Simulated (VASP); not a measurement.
# Li2AsPN4 (I-4) in VASP: single point with PBEsol

Aim: the single point of Li2AsPN4 with PBEsol.

All numbers are computed with VASP 6.6.1; they aren't measurements. Logs are shortened: lines on timing, memory, paths and dates and some standing lists are left out, and cuts for length are marked.

### 1 The crystal as given

The structure is tetragonal, space group I-4 (No. 82). The conventional cell has a = 4.643 Å, b = 4.643 Å, c = 7.224 Å, α = 90.00°, β = 90.00°, γ = 90.00°. Li (site symmetry -4) has 4 N at 2.12 Å as nearest neighbours. Around Li (site symmetry -4) lie 4 N at 2.12 Å. Around As (site symmetry -4) lie 4 N at 1.67 Å. P (site symmetry -4) is surrounded by 4 N at 1.67 Å. N (site symmetry 1) has 1 P at 1.67 Å and 1 As at 1.67 Å as nearest neighbours.

The cell was built by a generator and needn't be a form met in nature.

### 2 Single point, PBEsol

Input file INCAR:

```
SYSTEM = Li2AsPN4
PREC = Accurate
ENCUT = 520
EDIFF = 1E-7
ISMEAR = 0
SIGMA = 0.1
LREAL = .False.
LASPH = .True.
NELM = 80
ALGO = Normal
ISIF = 2
LWAVE = .False.
LCHARG = .False.
GGA = PS
NBANDS = 28
```

Input file KPOINTS:

```
regular mesh
0
Gamma
  6 6 6
  0 0 0
```

Input file POSCAR:

```
Li2AsPN4
1.0
   -2.3215500000      2.3215500000      3.6119800000
    2.3215500000     -2.3215500000      3.6119800000
    2.3215500000      2.3215500000     -3.6119800000
Li As P N
2 1 1 4
Direct
    0.5000000000      0.5000000000      0.0000000000
    0.2500000000      0.7500000000      0.5000000000
    0.0000000000      0.0000000000      0.0000000000
    0.7500000000      0.2500000000      0.5000000000
    0.3750000000      0.2949000000      0.4199000000
    0.7051000000      0.1250000000      0.0801000000
    0.8750000000      0.9551000000      0.5801000000
    0.0449000000      0.6250000000      0.9199000000
```

Potentials or basis: VASP PAW PBE potentials, release 64 (Li_sv, As, P, N).

Started as:

```bash
$ cat potpaw_PBE.64/Li_sv/POTCAR potpaw_PBE.64/As/POTCAR potpaw_PBE.64/P/POTCAR potpaw_PBE.64/N/POTCAR > POTCAR
$ mpirun -np 1 vasp_std > vasp.out
```

OUTCAR:

```text
SYSTEM = Li2AsPN4
   PREC = Accurate
   ENCUT = 520
   EDIFF = 1E-7
   ISMEAR = 0
   LREAL = .False.
   LASPH = .True.
   NELM = 80
   ISIF = 2
   GGA = PS

 ion  position               nearest neighbor table
   1  0.500  0.500  0.000-   8 2.12   6 2.12   7 2.12   5 2.12
   2  0.250  0.750  0.500-   5 2.12   6 2.12   7 2.12   8 2.12
   3  0.000  0.000  0.000-   5 1.67   6 1.67   7 1.67   8 1.67
   4  0.750  0.250  0.500-   6 1.67   7 1.67   8 1.67   5 1.67
   5  0.375  0.295  0.420-   3 1.67   4 1.67   2 2.12   1 2.12
   6  0.705  0.125  0.080-   3 1.67   4 1.67   1 2.12   2 2.12
   7  0.875  0.955  0.580-   3 1.67   4 1.67   2 2.12   1 2.12
   8  0.045  0.625  0.920-   4 1.67   3 1.67   1 2.12   2 2.12

  LATTYP: Found a body centered tetragonal cell.
 ALAT       =     4.6431000000
 C/A-ratio  =     1.5558484633

  Lattice vectors:

 A1 = (  -2.3215500000,   2.3215500000,   3.6119800000)
 A2 = (   2.3215500000,  -2.3215500000,   3.6119800000)
 A3 = (   2.3215500000,   2.3215500000,  -3.6119800000)

Analysis of symmetry for initial positions (statically):
=====================================================================
 Subroutine PRICEL returns:
 Original cell was already a primitive cell.

 Routine SETGRP: Setting up the symmetry group for a
 body centered tetragonal supercell.

 Subroutine GETGRP returns: Found  4 space group operations
 (whereof  4 operations were pure point group operations)
 out of a pool of 16 trial point group operations.

The static configuration has the point symmetry S_4 .

Analysis of symmetry for dynamics (positions and initial velocities):
=====================================================================
 Subroutine PRICEL returns:
 Original cell was already a primitive cell.

 Routine SETGRP: Setting up the symmetry group for a
 body centered tetragonal supercell.

 Subroutine GETGRP returns: Found  4 space group operations
 (whereof  4 operations were pure point group operations)
 out of a pool of 16 trial point group operations.

The dynamic configuration has the point symmetry S_4 .

 Subroutine INISYM returns: Found  4 space group operations
 (whereof  4 operations are pure point group operations),
 and found     1 'primitive' translations

----------------------------------------------------------------------------------------

                                     Primitive cell

  volume of cell :      77.8684

  direct lattice vectors                    reciprocal lattice vectors
    -2.321550000  2.321550000  3.611980000     0.000000000  0.215373350  0.138428230
     2.321550000 -2.321550000  3.611980000     0.215373350  0.000000000  0.138428230
     2.321550000  2.321550000 -3.611980000     0.215373350  0.215373350  0.000000000

  length of vectors
     4.881146210  4.881146210  4.881146210     0.256023543  0.256023543  0.304583912

  position of ions in fractional coordinates (direct lattice)
     0.500000000  0.500000000  0.000000000
     0.250000000  0.750000000  0.500000000
     0.000000000  0.000000000  0.000000000
     0.750000000  0.250000000  0.500000000
     0.375000000  0.294900000  0.419900000
     0.705100000  0.125000000  0.080100000
     0.875000000  0.955100000  0.580100000
     0.044900000  0.625000000  0.919900000

  ion indices of the primitive-cell ions
   primitive index   ion index
                 1           1
                 2           2
                 3           3
                 4           4
                 5           5
                 6           6
                 7           7
                 8           8

----------------------------------------------------------------------------------------

 KPOINTS: regular mesh

Automatic generation of k-mesh.
 Grid dimensions read from file:
 generate k-points for:    6    6    6

 Generating k-lattice:

  Cartesian coordinates                     Fractional coordinates (reciprocal lattice)
     0.000000000  0.035895558  0.023071372     0.166666667  0.000000000  0.000000000
     0.035895558  0.000000000  0.023071372     0.000000000  0.166666667  0.000000000
     0.035895558  0.035895558  0.000000000     0.000000000  0.000000000  0.166666667

  Length of vectors
     0.042670591  0.042670591  0.050763985

  Shift w.r.t. Gamma in fractional coordinates (k-lattice)
     0.000000000  0.000000000  0.000000000

 Subroutine IBZKPT returns following result:
 ===========================================

 Found     36 irreducible k-points:

 Following reciprocal coordinates:
            Coordinates               Weight
  0.000000  0.000000  0.000000      1.000000
  0.166667  0.000000  0.000000      8.000000
  0.333333  0.000000  0.000000      8.000000
  0.500000  0.000000 -0.000000      4.000000
  0.166667  0.166667 -0.000000      8.000000
  0.333333  0.166667  0.000000      8.000000
[... 16 lines left out ...]
 -0.333333  0.333333 -0.166667      4.000000
 -0.166667  0.333333  0.166667      8.000000
 [... further k-points ...]
   k-points           NKPTS =     36   k-points in BZ     NKDIM =     36   number of bands    NBANDS=     28
   number of dos      NEDOS =    301   number of ions     NIONS =      8
   total plane-waves  NPLWV =  46656
   dimension x,y,z NGX =    36 NGY =   36 NGZ =   36
   dimension x,y,z NGXF=    72 NGYF=   72 NGZF=   72
   ions per type =               2   1   1   4
   NGX,Y,Z   is equivalent  to a cutoff of  12.26, 12.26, 12.26 a.u.
   NGXF,Y,Z  is equivalent  to a cutoff of  24.52, 24.52, 24.52 a.u.
 SYSTEM =  Li2AsPN4
   PREC   = accura    normal or accurate (medium, high low for compatibility)
   ISTART =      0    job   : 0-new  1-cont  2-samecut
   ICHARG =      2    charge: 1-file 2-atom 10-const
   ISPIN  =      1    spin polarized calculation?
   LNONCOLLINEAR =      F non collinear calculations
   LSORBIT =      F    spin-orbit coupling
   LASPH  =      T    aspherical Exc in radial PAW
   ENCUT  =  520.0 eV  38.22 Ry    6.18 a.u.   9.08  9.08  9.08*2*pi/ulx,y,z
   NELM   =     80;   NELMIN=  2; NELMDL= -5     # of ELM steps
   EDIFF  = 0.1E-06   stopping-criterion for ELM
   LREAL  =      F    real-space projection
   EDIFFG = 0.1E-05   stopping-criterion for IOM
   NSW    =      0    number of steps for IOM
   IBRION =     -1    ionic relax: 0-MD 1-quasi-New 2-CG
   NFREE  =      0    steps in history (QN), initial steepest desc. (CG)
   ISIF   =      2    stress and relaxation
   ISYM   =      2    0-nonsym 1-usesym 2-fastsym
   POTIM  = 0.5000    time-step for ionic-motion
   TEBEG  =    0.0;   TEEND  =   0.0 temperature during run
   PSTRESS=    0.0 pullay stress
   NELECT =      36.0000    total number of electrons
   NUPDOWN=      -1.0000    fix difference up-down
   EMIN   =  10.00;   EMAX   =-10.00  energy-range for DOS
   EFERMI =   0.00;   METHOD = LEGACY
   ISMEAR =     0;   SIGMA  =   0.10  broadening in eV -4-tet -1-fermi 0-gaus
   EFERMI_NEDOS =   21; number of points for ismear=-14 and -15
   IALGO  =     38    algorithm
   IMIX   =      4    mixing-type and parameters
     AMIX     =   0.40;   BMIX     =  1.00
     AMIX_MAG =   1.60;   BMIX_MAG =  1.00
  volume/ion in A,a.u.               =       9.73        65.69
  Fermi-wavevector in a.u.,A,eV,Ry     =   1.265868  2.392144 21.802283  1.602423
  Thomas-Fermi vector in A             =   2.399099
   LORBIT       =      0    0 simple, 1 ext, 2 COOP (PROOUT), +10 PAW based schemes
   GGA     = PS    functional components
   LHFCALC =     F    Hartree Fock is set to
   AEXX    =    0.0000 exact exchange contribution
   IVDW    =     0    specifies the selected vdW correction
   LEPSILON=     F    determine dielectric tensor
   LRPA    =     F    only Hartree local field effects (RPA)
 non-spin polarized calculation
 Gauss-broadening in eV      SIGMA  =   0.10
  energy-cutoff  :      520.00
  volume of cell :       77.87
 maximum number of plane-waves:      2122
   NGX = 19   NGY = 19   NGZ = 19

 number of electron      36.0000009 magnetization

 Free energy of the ion-electron system (eV)
  ---------------------------------------------------
  ext. energy  EPLUGINS =         0.00000000
  ---------------------------------------------------
  free energy    TOTEN  =       -52.50820158 eV

  energy without entropy =      -52.50820158  energy(sigma->0) =      -52.50820158

 E-fermi :   5.1670     XC(G=0): -10.8094

 val. band max:        4.5702159544   @ k =   0.5000   0.0000  -0.0000
 cond. band min:       8.3979260631   @ k =   0.0000   0.0000   0.0000
 fundamental gap:      3.8277101087
 Fermi energy:         5.1669673320

 k-point     1 :       0.0000    0.0000    0.0000
  band No.  band energies     occupation
      1     -38.2169      2.00000
      2     -38.0984      2.00000
      3     -14.4760      2.00000
      4      -9.6968      2.00000
      5      -9.6968      2.00000
      6      -9.3030      2.00000
[... 20 lines left out ...]
     27      14.8516      0.00000
     28      14.9221      0.00000

 k-point     2 :       0.1667    0.0000    0.0000
  band No.  band energies     occupation
      1     -38.2167      2.00000
      2     -38.0987      2.00000
      3     -14.3408      2.00000
      4     -10.2846      2.00000
      5      -9.7324      2.00000
      6      -9.4512      2.00000
[... 20 lines left out ...]
     27      15.0804      0.00000
     28      15.8054      0.00000

 k-point     3 :       0.3333    0.0000    0.0000
  band No.  band energies     occupation
      1     -38.2162      2.00000
      2     -38.0990      2.00000
      3     -13.9927      2.00000
      4     -11.2714      2.00000
      5      -9.7815      2.00000
      6      -9.5483      2.00000
[... 20 lines left out ...]
     27      15.2077      0.00000
     28      15.5753      0.00000

 k-point     4 :       0.5000    0.0000   -0.0000
  band No.  band energies     occupation
      1     -38.2159      2.00000
      2     -38.0993      2.00000
      3     -13.7400      2.00000
      4     -11.7645      2.00000
      5      -9.7941      2.00000
      6      -9.6006      2.00000
[... 20 lines left out ...]
     27      15.1464      0.00000
     28      15.5873      0.00000

 k-point     5 :       0.1667    0.1667   -0.0000
  band No.  band energies     occupation
      1     -38.2164      2.00000
      2     -38.0989      2.00000
      3     -14.1279      2.00000
      4     -10.9088      2.00000
      5      -9.8048      2.00000
      6      -9.5717      2.00000
[... 20 lines left out ...]
     27      15.5131      0.00000
     28      15.9679      0.00000

 k-point     6 :       0.3333    0.1667    0.0000
  band No.  band energies     occupation
      1     -38.2159      2.00000
      2     -38.0992      2.00000
      3     -13.7517      2.00000
      4     -11.6967      2.00000
      5      -9.8589      2.00000
      6      -9.6443      2.00000
[... 463 lines left out ...]
      5      -9.8474      2.00000
      6      -9.8144      2.00000
[... 20 lines left out ...]
     27      14.4263      0.00000
     28      14.5050      0.00000

 k-point    22 :      -0.3333    0.3333    0.1667
  band No.  band energies     occupation
      1     -38.2159      2.00000
      2     -38.0993      2.00000
      3     -13.6506      2.00000
      4     -11.8405      2.00000
      5      -9.8909      2.00000
      6      -9.6721      2.00000
[... 20 lines left out ...]
     27      14.9796      0.00000
     28      15.3848      0.00000

 k-point    23 :      -0.3333    0.3333   -0.1667
  band No.  band energies     occupation
      1     -38.2159      2.00000
      2     -38.0993      2.00000
      3     -13.6508      2.00000
      4     -11.8399      2.00000
      5      -9.8801      2.00000
      6      -9.6846      2.00000
[... 20 lines left out ...]
     27      15.0169      0.00000
     28      15.3926      0.00000

 k-point    24 :      -0.1667    0.3333    0.1667
  band No.  band energies     occupation
      1     -38.2160      2.00000
      2     -38.0993      2.00000
      3     -13.7484      2.00000
      4     -11.7134      2.00000
      5      -9.8674      2.00000
      6      -9.6203      2.00000
[... 20 lines left out ...]
     27      14.7876      0.00000
     28      15.4000      0.00000

 [... further k-points ...]
[... 5 lines left out ...]
  --------------------------------------------------------------------------------------
  -------------------------------------------------------------------------------------
  Total        8.8396026      8.8396026      8.1755215     -0.0000008      0.0000000      0.0000000
  in kB      181.8787296    181.8787296    168.2149681     -0.0000162      0.0000000      0.0000000
  external PRESSURE =     177.3241425 kB  Pullay stress =       0.0000000 kB

 VOLUME and BASIS-vectors are now :
 -----------------------------------------------------------------------------
  energy-cutoff  :      520.00
  volume of cell :       77.87
      direct lattice vectors                 reciprocal lattice vectors
    -2.321550000  2.321550000  3.611980000     0.000000000  0.215373350  0.138428230
     2.321550000 -2.321550000  3.611980000     0.215373350  0.000000000  0.138428230
     2.321550000  2.321550000 -3.611980000     0.215373350  0.215373350  0.000000000

 POSITION                                       TOTAL-FORCE (eV/Angst)
 -----------------------------------------------------------------------------------
      0.00000      0.00000      3.61198        -0.000000     -0.000000      0.000000
      2.32155      0.00000      1.80599         0.000000     -0.000000      0.000000
      0.00000      0.00000      0.00000         0.000000     -0.000000      0.000000
      0.00000      2.32155      1.80599        -0.000000     -0.000000      0.000000
      0.78886      1.16077      0.90300         1.994849      3.947446      3.090514
     -1.16077      1.53269      2.70898         3.947446     -1.994849     -3.090514
      1.53269      1.16078      4.51497        -1.994849     -3.947446      3.090514
      3.48232      0.78886     -0.90300        -3.947446      1.994849     -3.090514
 -----------------------------------------------------------------------------------
    total drift:                               -0.000002     -0.000002     -0.000003

  FREE ENERGIE OF THE ION-ELECTRON SYSTEM (eV)
  ---------------------------------------------------
  free  energy   TOTEN  =       -52.5082015838 eV

  energy  without entropy=      -52.5082015838  energy(sigma->0) =      -52.50820158
```

It took 58 s on 1 thread of Intel Xeon Platinum 8488C (Sapphire Rapids), shared host; peak memory 0.23 GiB.

What came out:

```yaml
Free_energy: -52.5082 eV
Largest_force: 5.396 eV/Å
Band_gap_on_the_k_mesh: 3.83 eV, indirect (least direct gap 4.41 eV)
```

Forces in eV/Å, atoms in the order of the input:
```
Li   0.000  0.000  0.000
Li   0.000  0.000  0.000
As   0.000  0.000  0.000
P    0.000  0.000  0.000
N    1.995  3.947  3.091
N    3.947 -1.995 -3.091
N   -1.995 -3.947  3.091
N   -3.947  1.995 -3.091
```

Caveat: the cutoff is under 1.25 times the usual one of these potentials, so pressure, stress and relaxed cells hold a basis-set (Pulay) error; the PAW data sets were made with another functional, which shifts forces and pressure a little. As with any semilocal functional, this PBEsol gap is likely too small.
